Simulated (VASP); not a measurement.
# LiGeN (R3m) in VASP: notebook

One crystal, LiGeN, is run at these levels: PBE, HSE06; tasks: single point.

Everything below comes from runs of VASP 6.6.1. Logs are shortened: lines on timing, memory, paths and dates and some standing lists are left out, and cuts for length are marked.

### Step 1. The structure

It takes space group R3m (No. 160, trigonal). Conventional cell: a = 3.008 Å, b = 3.008 Å, c = 14.467 Å, α = 90.00°, β = 90.00°, γ = 120.00°. Li (site symmetry 3m) is surrounded by 3 N at 2.17 Å. Ge (site symmetry 3m) is surrounded by 3 N at 2.01 Å. Around N (site symmetry 3m) lie 3 Ge at 2.01 Å and 3 Li at 2.17 Å.

The cell was built by a generator and needn't be a form met in nature.

### Step 2. Single point, PBE

Contents of INCAR:

```
PREC = Accurate
ENCUT = 520
EDIFF = 1E-7
ISMEAR = 0
SIGMA = 0.02
LREAL = F
LASPH = T
NELM = 60
ALGO = Normal
ISIF = 2
LWAVE = F
LCHARG = F
GGA = PE
NBANDS = 18
KPAR = 8
```

Contents of KPOINTS:

```
Automatic mesh
0
Gamma
  8 8 8
```

Contents of POSCAR:

```
LiGeN
1.0
    1.5038830000      0.8682670000      4.8224500000
   -1.5038830000      0.8682670000      4.8224500000
    0.0000000000     -1.7365340000      4.8224500000
Li Ge N
1 1 1
Direct
    0.9968740000      0.9968740000      0.9968740000
    0.4893340000      0.4893340000      0.4893340000
    0.7530020000      0.7530020000      0.7530020000
```

Potentials or basis: VASP PAW PBE potentials, release 64 (Li_sv, Ge_d, N).

Started as:

```sh
$ cat potpaw_PBE.64/Li_sv/POTCAR potpaw_PBE.64/Ge_d/POTCAR potpaw_PBE.64/N/POTCAR > POTCAR
$ mpirun -np 8 vasp_std > vasp.out
```

OUTCAR:

```text
PREC = Accurate
   ENCUT = 520
   EDIFF = 1E-7
   ISMEAR = 0
   LREAL = F
   LASPH = T
   NELM = 60
   ISIF = 2
   GGA = PE

 ion  position               nearest neighbor table
   1  0.997  0.997  0.997-   3 2.17   3 2.17   3 2.17
   2  0.489  0.489  0.489-   3 2.01   3 2.01   3 2.01
   3  0.753  0.753  0.753-   2 2.01   2 2.01   2 2.01   1 2.17   1 2.17   1 2.17

  LATTYP: Found a trigonal (rhomboedric) cell.
 ALAT       =     5.1255805197
 COS(alpha) =     0.8278242534

  Lattice vectors:

 A1 = (   1.5038830000,   0.8682670000,   4.8224500000)
 A2 = (  -1.5038830000,   0.8682670000,   4.8224500000)
 A3 = (   0.0000000000,  -1.7365340000,   4.8224500000)

Analysis of symmetry for initial positions (statically):
=====================================================================
 Subroutine PRICEL returns:
 Original cell was already a primitive cell.

 Routine SETGRP: Setting up the symmetry group for a
 trigonal (rhombohedral) supercell.

 Subroutine GETGRP returns: Found  6 space group operations
 (whereof  6 operations were pure point group operations)
 out of a pool of 12 trial point group operations.

The static configuration has the point symmetry C_3v.

Analysis of symmetry for dynamics (positions and initial velocities):
=====================================================================
 Subroutine PRICEL returns:
 Original cell was already a primitive cell.

 Routine SETGRP: Setting up the symmetry group for a
 trigonal (rhombohedral) supercell.

 Subroutine GETGRP returns: Found  6 space group operations
 (whereof  6 operations were pure point group operations)
 out of a pool of 12 trial point group operations.

The dynamic configuration has the point symmetry C_3v.

 Subroutine INISYM returns: Found  6 space group operations
 (whereof  6 operations are pure point group operations),
 and found     1 'primitive' translations

----------------------------------------------------------------------------------------

                                     Primitive cell

  volume of cell :      37.7821

  direct lattice vectors                    reciprocal lattice vectors
     1.503883000  0.868267000  4.822450000     0.332472672  0.191953243  0.069121159
    -1.503883000  0.868267000  4.822450000    -0.332472672  0.191953243  0.069121159
     0.000000000 -1.736534000  4.822450000     0.000000000 -0.383906487  0.069121159

  length of vectors
     5.125580520  5.125580520  5.125580390     0.390079300  0.390079300  0.390079383

  position of ions in fractional coordinates (direct lattice)
     0.996874000  0.996874000  0.996874000
     0.489334000  0.489334000  0.489334000
     0.753002000  0.753002000  0.753002000

  ion indices of the primitive-cell ions
   primitive index   ion index
                 1           1
                 2           2
                 3           3

----------------------------------------------------------------------------------------

 KPOINTS: Automatic mesh

Automatic generation of k-mesh.
 Grid dimensions read from file:
 generate k-points for:    8    8    8

 Generating k-lattice:

  Cartesian coordinates                     Fractional coordinates (reciprocal lattice)
     0.041559084  0.023994155  0.008640145     0.125000000  0.000000000 -0.000000000
    -0.041559084  0.023994155  0.008640145     0.000000000  0.125000000 -0.000000000
     0.000000000 -0.047988311  0.008640145    -0.000000000 -0.000000000  0.125000000

  Length of vectors
     0.048759912  0.048759912  0.048759923

  Shift w.r.t. Gamma in fractional coordinates (k-lattice)
     0.000000000  0.000000000  0.000000000

 Subroutine IBZKPT returns following result:
 ===========================================

 Found     65 irreducible k-points:

 Following reciprocal coordinates:
            Coordinates               Weight
  0.000000  0.000000  0.000000      1.000000
  0.125000 -0.000000  0.000000      6.000000
  0.250000 -0.000000  0.000000      6.000000
  0.375000 -0.000000  0.000000      6.000000
  0.500000 -0.000000  0.000000      3.000000
  0.125000  0.125000  0.000000      6.000000
[... 16 lines left out ...]
  0.250000  0.125000  0.125000      6.000000
  0.375000  0.125000  0.125000      6.000000
 [... further k-points ...]
   k-points           NKPTS =     65   k-points in BZ     NKDIM =     65   number of bands    NBANDS=     18
   number of dos      NEDOS =    301   number of ions     NIONS =      3
   total plane-waves  NPLWV =  64000
   dimension x,y,z NGX =    40 NGY =   40 NGZ =   40
   dimension x,y,z NGXF=    80 NGYF=   80 NGZF=   80
   ions per type =               1   1   1
   NGX,Y,Z   is equivalent  to a cutoff of  12.97, 12.97, 12.97 a.u.
   NGXF,Y,Z  is equivalent  to a cutoff of  25.95, 25.95, 25.95 a.u.
 SYSTEM =  unknown system
   PREC   = accura    normal or accurate (medium, high low for compatibility)
   ISTART =      0    job   : 0-new  1-cont  2-samecut
   ICHARG =      2    charge: 1-file 2-atom 10-const
   ISPIN  =      1    spin polarized calculation?
   LNONCOLLINEAR =      F non collinear calculations
   LSORBIT =      F    spin-orbit coupling
   LASPH  =      T    aspherical Exc in radial PAW
   ENCUT  =  520.0 eV  38.22 Ry    6.18 a.u.   9.53  9.53  9.53*2*pi/ulx,y,z
   NELM   =     60;   NELMIN=  2; NELMDL= -5     # of ELM steps
   EDIFF  = 0.1E-06   stopping-criterion for ELM
   LREAL  =      F    real-space projection
   EDIFFG = 0.1E-05   stopping-criterion for IOM
   NSW    =      0    number of steps for IOM
   IBRION =     -1    ionic relax: 0-MD 1-quasi-New 2-CG
   NFREE  =      0    steps in history (QN), initial steepest desc. (CG)
   ISIF   =      2    stress and relaxation
   ISYM   =      2    0-nonsym 1-usesym 2-fastsym
   POTIM  = 0.5000    time-step for ionic-motion
   TEBEG  =    0.0;   TEEND  =   0.0 temperature during run
   PSTRESS=    0.0 pullay stress
   NELECT =      22.0000    total number of electrons
   NUPDOWN=      -1.0000    fix difference up-down
   EMIN   =  10.00;   EMAX   =-10.00  energy-range for DOS
   EFERMI =   0.00;   METHOD = LEGACY
   ISMEAR =     0;   SIGMA  =   0.02  broadening in eV -4-tet -1-fermi 0-gaus
   EFERMI_NEDOS =   21; number of points for ismear=-14 and -15
   IALGO  =     38    algorithm
   IMIX   =      4    mixing-type and parameters
     AMIX     =   0.40;   BMIX     =  1.00
     AMIX_MAG =   1.60;   BMIX_MAG =  1.00
  volume/ion in A,a.u.               =      12.59        84.99
  Fermi-wavevector in a.u.,A,eV,Ry     =   1.367058  2.583365 25.427216  1.868848
  Thomas-Fermi vector in A             =   2.493144
   LORBIT       =      0    0 simple, 1 ext, 2 COOP (PROOUT), +10 PAW based schemes
   GGA     = PE    functional components
   LHFCALC =     F    Hartree Fock is set to
   AEXX    =    0.0000 exact exchange contribution
   IVDW    =     0    specifies the selected vdW correction
   LEPSILON=     F    determine dielectric tensor
   LRPA    =     F    only Hartree local field effects (RPA)
 non-spin polarized calculation
 Gauss-broadening in eV      SIGMA  =   0.02
  energy-cutoff  :      520.00
  volume of cell :       37.78
 maximum number of plane-waves:      1035
 NGX is ok and might be reduce to    40
   NGX = 19   NGY = 19   NGZ = 19

 number of electron      21.9999998 magnetization

 Free energy of the ion-electron system (eV)
  ---------------------------------------------------
  ext. energy  EPLUGINS =         0.00000000
  ---------------------------------------------------
  free energy    TOTEN  =       -15.61517478 eV

  energy without entropy =      -15.61517478  energy(sigma->0) =      -15.61517478

 E-fermi :   4.6955     XC(G=0): -10.2814

 val. band max:        4.4787175142   @ k =  -0.3750   0.5000   0.2500
 cond. band min:       6.0886763993   @ k =  -0.3750  -0.3750   0.1250
 fundamental gap:      1.6099588851
 Fermi energy:         4.6955457921

 k-point     1 :       0.0000    0.0000    0.0000
  band No.  band energies     occupation
      1     -40.8487      2.00000
      2     -19.4949      2.00000
      3     -19.4949      2.00000
      4     -19.3876      2.00000
      5     -19.3527      2.00000
      6     -19.3527      2.00000
[... 10 lines left out ...]
     17      19.2044      0.00000
     18      19.2044      0.00000

 k-point     2 :       0.1250   -0.0000    0.0000
  band No.  band energies     occupation
      1     -40.8463      2.00000
      2     -19.5030      2.00000
      3     -19.4810      2.00000
      4     -19.3791      2.00000
      5     -19.3613      2.00000
      6     -19.3547      2.00000
[... 10 lines left out ...]
     17      18.0583      0.00000
     18      19.0104      0.00000

 k-point     3 :       0.2500   -0.0000    0.0000
  band No.  band energies     occupation
      1     -40.8406      2.00000
      2     -19.5250      2.00000
      3     -19.4474      2.00000
      4     -19.3909      2.00000
      5     -19.3595      2.00000
      6     -19.3477      2.00000
[... 10 lines left out ...]
     17      17.3771      0.00000
     18      17.8462      0.00000

 k-point     4 :       0.3750   -0.0000    0.0000
  band No.  band energies     occupation
      1     -40.8349      2.00000
      2     -19.5492      2.00000
      3     -19.4147      2.00000
      4     -19.4126      2.00000
      5     -19.3630      2.00000
      6     -19.3221      2.00000
[... 375 lines left out ...]
      4     -19.3875      2.00000
      5     -19.3527      2.00000
      6     -19.3527      2.00000
[... 10 lines left out ...]
     17      19.0083      0.00000
     18      19.0083      0.00000

 k-point    23 :       0.2500    0.1250    0.1250
  band No.  band energies     occupation
      1     -40.8463      2.00000
      2     -19.5030      2.00000
      3     -19.4810      2.00000
      4     -19.3790      2.00000
      5     -19.3613      2.00000
      6     -19.3547      2.00000
[... 10 lines left out ...]
     17      17.6386      0.00000
     18      18.4826      0.00000

 k-point    24 :       0.3750    0.1250    0.1250
  band No.  band energies     occupation
      1     -40.8406      2.00000
      2     -19.5250      2.00000
      3     -19.4474      2.00000
      4     -19.3909      2.00000
      5     -19.3595      2.00000
      6     -19.3476      2.00000
[... 10 lines left out ...]
     17      16.8165      0.00000
     18      17.5781      0.00000

 [... further k-points ...]

------------------------ aborting loop because EDIFF is reached ----------------------------------------

  FORCE on cell =-STRESS in cart. coord.  units (eV):
  Direction    XX          YY          ZZ          XY          YZ          ZX
  --------------------------------------------------------------------------------------
  -------------------------------------------------------------------------------------
  Total        0.0020837      0.0020837     -0.0022709      0.0000000     -0.0000000      0.0000000
  in kB        0.0883627      0.0883627     -0.0962997      0.0000000     -0.0000000      0.0000000
  external PRESSURE =       0.0268086 kB  Pullay stress =       0.0000000 kB

 VOLUME and BASIS-vectors are now :
 -----------------------------------------------------------------------------
  energy-cutoff  :      520.00
  volume of cell :       37.78
      direct lattice vectors                 reciprocal lattice vectors
     1.503883000  0.868267000  4.822450000     0.332472672  0.191953243  0.069121159
    -1.503883000  0.868267000  4.822450000    -0.332472672  0.191953243  0.069121159
     0.000000000 -1.736534000  4.822450000     0.000000000 -0.383906487  0.069121159

 POSITION                                       TOTAL-FORCE (eV/Angst)
 -----------------------------------------------------------------------------------
      0.00000      0.00000     14.42213         0.000000     -0.000000      0.004738
      0.00000      0.00000      7.07937         0.000000      0.000000     -0.003827
      0.00000      0.00000     10.89394         0.000000     -0.000000     -0.000911
 -----------------------------------------------------------------------------------
    total drift:                                0.000000      0.000003     -0.000085

  FREE ENERGIE OF THE ION-ELECTRON SYSTEM (eV)
  ---------------------------------------------------
  free  energy   TOTEN  =       -15.6151747841 eV

  energy  without entropy=      -15.6151747841  energy(sigma->0) =      -15.61517478
```

Run time: 12 s. Hardware: 8 MPI ranks of AMD EPYC 9R45 (Zen 5), shared host; peak memory 0.25 GiB.

What came out:

```
Free energy            : -15.6152 eV
Largest force          : 0.005 eV/Å
Band gap on the k mesh : 1.61 eV, indirect (least direct gap 2.47 eV)
```

Forces in eV/Å, atoms in the order of the input:
```
Li   0.000  0.000  0.005
Ge   0.000  0.000 -0.004
N    0.000  0.000 -0.001
```

Levels at points of the mesh, in eV from the valence-band top:
| k point | band 8 | band 9 | band 10 | band 11 | band 12 | band 13 | band 14 | band 15 |
| --- | --- | --- | --- | --- | --- | --- | --- | --- |
| (0.00, 0.00, 0.00) | -7.00 | -2.42 | -1.04 | -1.04 | 3.50 | 7.14 | 8.32 | 8.32 |
| (0.50, 0.00, 0.00) | -8.45 | -3.71 | -2.59 | -1.15 | 2.12 | 4.87 | 5.28 | 7.46 |
| (0.50, 0.50, 0.00) | -8.41 | -4.09 | -2.63 | -0.98 | 1.61 | 5.60 | 7.78 | 8.24 |
| (0.50, 0.50, 0.50) | -7.64 | -1.05 | -1.05 | -0.38 | 2.43 | 6.73 | 8.44 | 8.44 |

Caveat: the cutoff is under 1.25 times the usual one of these potentials, so pressure, stress and relaxed cells hold a basis-set (Pulay) error. A k mesh can miss the band edges.

(Part 1 of 2 ends here.)
